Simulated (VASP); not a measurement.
A convergence study with VASP on MgSe (rock salt): one setting is varied, all else stays as given below, so the limit is that of these other settings. The cell's lengths are 1 % over those of the tabulated start and one atom is moved, so it is off equilibrium.

```xyz
2
Lattice="0.0000 2.7573 2.7573 2.7573 0.0000 2.7573 2.7573 2.7573 0.0000" Properties=species:S:1:pos:R:3 pbc="T T T"
Mg     0.0000     0.0000     0.0000
Se     2.8179     2.7573     2.7573
```

Computed with PBE GGA, VASP's PBE PAW potentials (set 64) (plane waves; VASP 6.6.1). The tightest run used: 1000 eV cut-off, 9×9×9 Γ-centred mesh, Gaussian smearing of 0.050 eV, potentials Mg Se.

The reference is ENCUT = 1000, which took about 80 core-seconds. Costs are core time on shared hosts, one run each; read them as rough ratios.

**Question.** Of the settings ENCUT = 150; ENCUT = 200; ENCUT = 250; ENCUT = 300; ENCUT = 350; ENCUT = 400; ENCUT = 450; ENCUT = 500; ENCUT = 550; ENCUT = 600; ENCUT = 650; ENCUT = 700; ENCUT = 750; ENCUT = 800; ENCUT = 850; ENCUT = 1000, which is the lowest that keeps the difference from the reference in the stress, largest component (GPa) within 0.2 from there on, and what does it cost?

**Answer.** ENCUT = 250; its cost over the reference is about 1/6.
| setting | difference in the stress, largest component (GPa) | cost over the reference |
|---|---|---|
| ENCUT = 150 | 3.45 | about 1/7 |
| ENCUT = 200 | 0.70 | about 1/6 |
| ENCUT = 250 | 0.10 | about 1/6 |
| ENCUT = 300 | 0.00 | about 1/5 |
| ENCUT = 350 | 0.01 | about 1/4 |
| ENCUT = 400 | 0.02 | about 1/3 |
| ENCUT = 450 | 0.01 | about 1/3 |
| ENCUT = 500 | 0.00 | about 1/3 |
| ENCUT = 550 | 0.00 | about 1/2 |
| ENCUT = 600 | 0.00 | about 1/2 |
| ENCUT = 650 | 0.00 | within a factor of 2 |
| ENCUT = 700 | 0.00 | within a factor of 2 |
| ENCUT = 750 | 0.00 | within a factor of 2 |
| ENCUT = 800 | 0.00 | within a factor of 2 |
| ENCUT = 850 | 0.00 | within a factor of 2 |
| ENCUT = 1000 | 0.00 | reference |

Left out are rungs that failed or repeat a setting and relaxations that didn't move; long series are thinned to 24 rows.

The compound is MgSe in the rock salt structure. The cell was not relaxed at this level, it is distorted from the ideal structure.
